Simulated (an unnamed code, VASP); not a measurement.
## Cross-check of TlAgBr3 between VASP and the unnamed code

One calculation is typed for both programs; each brings its own data sets. How far apart do they land? The cell is generated by rule, not measured, and may not be a known phase. The cell is taken from a series of runs on this material, whose earlier steps may have relaxed, scaled, displaced or heated it; both programs get it as it stands.

Calculated with the unnamed code; plane waves, with VASP 6.6.1 beside it; LDA.

The structure was built from a prototype and need not be the compound's stable phase.

### Step 1. Starting point

Symmetry: Pm-3m, No. 221, cubic system. Conventional cell: a = 5.722 Å, b = 5.722 Å, c = 5.722 Å, α = 90.00°, β = 90.00°, γ = 90.00°. Tl has 12 Br at 4.05 Å nearest. Ag has 6 Br at 2.86 Å nearest. Nearest to Br lie 2 Ag at 2.86 Å. Farther neighbours and most contacts between anions are not listed.

### Step 2. VASP: relaxation of cell and atoms, LDA

The relaxed volume is the usual yardstick between codes: in a stiff, nearly cubic crystal its relative difference is about their pressure difference at one cell divided by the bulk modulus.

Lines of VASP's logs that name or quote its potential files are left out.

Input file INCAR:

```
SYSTEM = TlAgBr3
PREC = Accurate
ENCUT = 600
EDIFF = 1E-7
ISMEAR = -1
SIGMA = 0.02
LREAL = .False.
LASPH = .True.
NELM = 60
ALGO = Normal
ISIF = 3
LWAVE = .False.
LCHARG = .False.
IBRION = 2
NSW = 100
EDIFFG = -0.01
```

Input file POSCAR:

```
TlAgBr3
1.0
    5.7222000000      0.0000000000      0.0000000000
    0.0000000000      5.7222000000      0.0000000000
    0.0000000000      0.0000000000      5.7222000000
Tl Ag Br
1 1 3
Direct
    0.0000000000      0.0000000000      0.0000000000
    0.5000000000      0.5000000000      0.5000000000
    0.5000000000      0.5000000000      0.0000000000
    0.5000000000      0.0000000000      0.5000000000
    0.0000000000      0.5000000000      0.5000000000
```

Input file KPOINTS:

```
regular mesh
0
Gamma
  4 4 4
  0 0 0
```

Potentials, in the order of the species: Tl_d, Ag and Br (LDA family, release 64).

Command:

```console
> mpirun -np 1 vasp_std > vasp.out
```

Numbers of over 12 decimals in the logs are rounded to 6 here.

What it wrote:

```text
[banner, memory and clock lines left out]
POSCAR found type information on POSCAR TlAgBr
 POSCAR found :  3 types and       5 ions
 LDA part: xc-table for (Slater(with rela. corr.)+CA(PZ))
 , standard interpolation
 POSCAR, INCAR and KPOINTS ok, starting setup
 FFT: planning ... GRIDC
 FFT: planning ... GRID_SOFT
 FFT: planning ... GRID
 WAVECAR not read
 entering main loop
N       E                     dE             d eps       ncg     rms          rms(c)
DAV:   1     0.292942131684E+03    0.29294E+03   -0.21488E+04   540   0.157E+03
DAV:   2     0.652272672369E+01   -0.28642E+03   -0.27881E+03   656   0.292E+02
DAV:   3    -0.148147848585E+02   -0.21338E+02   -0.21020E+02   579   0.734E+01
DAV:   4    -0.152103958425E+02   -0.39561E+00   -0.39509E+00   580   0.109E+01
DAV:   5    -0.152164708162E+02   -0.60750E-02   -0.60746E-02   575   0.135E+00    0.628E+00
DAV:   6    -0.140460578685E+02    0.11704E+01   -0.55622E+00   549   0.228E+01    0.591E+00
DAV:   7    -0.139825890351E+02    0.63469E-01   -0.98919E-01   552   0.648E+00    0.283E+00
DAV:   8    -0.139304814752E+02    0.52108E-01   -0.12770E-01   554   0.246E+00    0.780E-01
DAV:   9    -0.139206244545E+02    0.98570E-02   -0.28902E-02   577   0.121E+00    0.257E-01
DAV:  10    -0.139205228122E+02    0.10164E-03   -0.31746E-03   549   0.311E-01    0.116E-01
DAV:  11    -0.139205293348E+02   -0.65226E-05   -0.22290E-04   575   0.722E-02    0.308E-02
DAV:  12    -0.139205274326E+02    0.19022E-05   -0.50072E-05   551   0.338E-02    0.107E-02
DAV:  13    -0.139205283216E+02   -0.88898E-06   -0.79222E-06   561   0.959E-03    0.351E-03
DAV:  14    -0.139205283493E+02   -0.27710E-07   -0.44884E-07   530   0.360E-03
   1 F= -.13920528E+02 E0= -.13918203E+02  d E =-.139205E+02
[...]
2 F= -.15025364E+02 E0= -.15023244E+02  d E =-.110484E+01
[...]
3 F= -.15176893E+02 E0= -.15174781E+02  d E =-.125636E+01
[...]
4 F= -.15178203E+02 E0= -.15176091E+02  d E =-.125767E+01
       N       E                     dE             d eps       ncg     rms          rms(c)
DAV:   1    -0.151800433253E+02   -0.18407E-02   -0.35380E-02   555   0.146E+00    0.263E-01
DAV:   2    -0.151784543516E+02    0.15890E-02   -0.42577E-03   546   0.658E-01    0.105E-01
DAV:   3    -0.151782736615E+02    0.18069E-03   -0.51778E-04   554   0.124E-01    0.615E-02
DAV:   4    -0.151782526343E+02    0.21027E-04   -0.64354E-05   560   0.461E-02    0.270E-02
DAV:   5    -0.151782513554E+02    0.12789E-05   -0.70919E-06   546   0.310E-02    0.131E-02
DAV:   6    -0.151782512404E+02    0.11500E-06   -0.27321E-06   472   0.182E-02    0.286E-03
DAV:   7    -0.151782511791E+02    0.61319E-07   -0.31137E-07   374   0.637E-03
   5 F= -.15178251E+02 E0= -.15176139E+02  d E =-.485345E-04
[... lines that VASP prints between these steps are left out, but for these:]
 ZBRENT: extrapolating
 ZBRENT: bracketing found
 ZBRENT: accuracy reached
 reached required accuracy - stopping structural energy minimisation
```

Parts of OUTCAR (step 2):

```text
 ion  position               nearest neighbor table
   1  0.000  0.000  0.000-
   2  0.500  0.500  0.500-   3 2.86   4 2.86   5 2.86   3 2.86   4 2.86   5 2.86
   3  0.500  0.500  0.000-   2 2.86   2 2.86
   4  0.500  0.000  0.500-   2 2.86   2 2.86
   5  0.000  0.500  0.500-   2 2.86   2 2.86

----------------------------------------------------------------------------------------

  volume of cell :     187.3653

  direct lattice vectors                    reciprocal lattice vectors
     5.722200000  0.000000000  0.000000000     0.174757960  0.000000000  0.000000000
     0.000000000  5.722200000  0.000000000     0.000000000  0.174757960  0.000000000
     0.000000000  0.000000000  5.722200000     0.000000000  0.000000000  0.174757960

 Following reciprocal coordinates:
            Coordinates               Weight
  0.000000  0.000000  0.000000      1.000000
  0.250000  0.000000  0.000000      6.000000
  0.500000  0.000000  0.000000      3.000000
  0.250000  0.250000  0.000000     12.000000
  0.500000  0.250000  0.000000     12.000000
  0.500000  0.500000  0.000000      3.000000
  0.250000  0.250000  0.250000      8.000000
  0.500000  0.250000  0.250000     12.000000
  0.500000  0.500000  0.250000      6.000000
  0.500000  0.500000  0.500000      1.000000
   k-points           NKPTS =     10   k-points in BZ     NKDIM =     10   number of bands    NBANDS=     27
   number of dos      NEDOS =    301   number of ions     NIONS =      5
   total plane-waves  NPLWV = 110592
   dimension x,y,z NGX =    48 NGY =   48 NGZ =   48
   dimension x,y,z NGXF=    96 NGYF=   96 NGZF=   96
   ions per type =               1   1   3
   NGX,Y,Z   is equivalent  to a cutoff of  13.95, 13.95, 13.95 a.u.
   NGXF,Y,Z  is equivalent  to a cutoff of  27.89, 27.89, 27.89 a.u.
 SYSTEM =  TlAgBr3
[...]
11      -1.8452      2.00000
     12      -1.8452      2.00000
     13      -1.5152      2.00000
     14      -1.2064      2.00000
     15      -1.1215      2.00000
     16      -1.1215      2.00000
     17       0.7704      2.00000
     18       0.8562      2.00000
     19       0.9842      2.00000
     20       0.9842      2.00000
     21       1.2284      2.00000
     22       1.2284      2.00000
     23       1.3305      2.00000
     24       5.0774      0.00000
     25       6.7979      0.00000
     26       6.7979      0.00000
     27       7.9739      0.00000

 k-point     4 :       0.2500    0.2500    0.0000
  band No.  band energies     occupation
      1     -12.1038      2.00000
      2     -11.5709      2.00000
      3     -11.5288      2.00000
      4      -7.6397      2.00000
      5      -7.6364      2.00000
      6      -7.6361      2.00000
      7      -7.6292      2.00000
      8      -7.6253      2.00000
      9      -2.7565      2.00000
     10      -2.6880      2.00000
     11      -2.3010      2.00000
     12      -1.7621      2.00000
     13      -1.6717      2.00000
     14      -1.5490      2.00000
     15      -1.0495      2.00000
     16      -0.4677      2.00000
     17      -0.0056      2.00000
     18       0.7046      2.00000
     19       1.0805      2.00000
     20       1.1528      2.00000
     21       1.2481      2.00000
     22       1.2656      2.00000
     23       2.1086      2.00000
     24       5.9128      0.00000
     25       6.6338      0.00000
     26       6.6755      0.00000
     27       6.9148      0.00000

 k-point     5 :       0.5000    0.2500    0.0000
  band No.  band energies     occupation
      1     -11.9508      2.00000
      2     -11.6506      2.00000
      3     -11.5351      2.00000
      4      -7.6415      2.00000
      5      -7.6395      2.00000
      6      -7.6358      2.00000
      7      -7.6300      2.00000
      8      -7.6215      2.00000
      9      -3.2494      2.00000
     10      -2.7240      2.00000
     11      -2.6136      2.00000
     12      -1.8280      2.00000
     13      -1.6970      2.00000
     14      -1.5527      2.00000
     15      -0.9063      2.00000
     16      -0.4630      2.00000
     17       0.3935      2.00000
     18       0.4360      2.00000
     19       1.0676      2.00000
     20       1.1955      2.00000
     21       1.3104      2.00000
     22       1.5220      2.00000
     23       2.5156      0.49982
     24       5.8032      0.00000
     25       6.2707      0.00000
     26       6.6652      0.00000
     27       8.3545      0.00000

 k-point     6 :       0.5000    0.5000    0.0000
  band No.  band energies     occupation
      1     -11.7849      2.00000
      2     -11.6389      2.00000
      3     -11.6389      2.00000
      4      -7.6410      2.00000
      5      -7.6410      2.00000
      6      -7.6371      2.00000
      7      -7.6211      2.00000
      8      -7.6181      2.00000
      9      -3.3593      2.00000
     10      -3.1586      2.00000
     11      -2.9493      2.00000
     12      -1.8109      2.00000
     13      -1.8109      2.00000
     14      -1.3280      2.00000
     15      -0.7564      2.00000
     16      -0.3473      2.00000
     17       0.1232      2.00000
     18       0.1232      2.00000
     19       1.1597      2.00000
     20       1.1597      2.00000
     21       1.2873      2.00000
     22       1.9287      2.00000
     23       3.5893      0.00000
     24       5.8262      0.00000
     25       6.5922      0.00000
     26       6.5922      0.00000
     27       9.3675      0.00000

------------------------ aborting loop because EDIFF is reached ----------------------------------------

  FORCE on cell =-STRESS in cart. coord.  units (eV):
  Direction    XX          YY          ZZ          XY          YZ          ZX
  --------------------------------------------------------------------------------------
  augment   157.49933   157.49933   157.49933     0.00000     0.00000    -0.00000
  -------------------------------------------------------------------------------------
  Total       -0.0169950     -0.0169950     -0.0169950      0.0000000     -0.0000000     -0.0000000
  in kB       -0.1966941     -0.1966941     -0.1966941      0.0000000     -0.0000000     -0.0000000
  external PRESSURE =      -0.1966941 kB  Pullay stress =       0.0000000 kB

 VOLUME and BASIS-vectors are now :
 -----------------------------------------------------------------------------
  energy-cutoff  :      600.00
  volume of cell :      138.43
      direct lattice vectors                 reciprocal lattice vectors
     5.173051695 -0.000000000  0.000000000     0.193309493  0.000000000  0.000000000
    -0.000000000  5.173051695  0.000000000     0.000000000  0.193309493  0.000000000
    -0.000000000 -0.000000000  5.173051695    -0.000000000 -0.000000000  0.193309493

 POSITION                                       TOTAL-FORCE (eV/Angst)
 -----------------------------------------------------------------------------------
      5.17305     -0.00000      0.00000        -0.000000     -0.000000      0.000000
      2.58653      2.58653      2.58653        -0.000000      0.000000      0.000000
      2.58653      2.58653      5.17305         0.000000      0.000000      0.000000
      2.58653     -0.00000      2.58653         0.000000      0.000000      0.000000
     -0.00000      2.58653      2.58653         0.000000      0.000000      0.000000
 -----------------------------------------------------------------------------------
    total drift:                                0.000000     -0.000000      0.000000

  FREE ENERGIE OF THE ION-ELECTRON SYSTEM (eV)
  ---------------------------------------------------
  free  energy   TOTEN  =       -15.1782511791 eV

  energy  without entropy=      -15.1740273434  energy(sigma->0) =      -15.17613926

 reached required accuracy - stopping structural energy minimisation

[... 4 further parts left out ...]
```

CONTCAR:

```
TlAgBr3
   1.00000000000000
     5.1730516954734780   -0.0000000000000000    0.0000000000000000
    -0.0000000000000000    5.1730516954734780    0.0000000000000000
    -0.0000000000000000   -0.0000000000000000    5.1730516954734780
  Tl              Ag              Br
     1     1     3
Direct
     1.0000000000000000    0.0000000000000000    0.0000000000000000
     0.5000000000000000    0.5000000000000000    0.5000000000000000
     0.5000000000000000    0.5000000000000000    1.0000000000000000
     0.5000000000000000    0.0000000000000000    0.5000000000000000
     0.0000000000000000    0.5000000000000000    0.5000000000000000
```

(Part 1 of 2 ends here.)

[Lines on the potential files, build, host, timing and source positions are cut from VASP's logs without a mark.]

[Logs are printed without paths, hosts, clocks, repeated set-up lines and the standing remarks that a program may print on its own settings, such as how far it seeks lower states.]

[Hosts, paths, dates, database ids (printed as entryN), source tags and the programs' standing remarks are cut or masked in the printed files.]

[VASP runs that did not converge can be left out without a line of their own.]
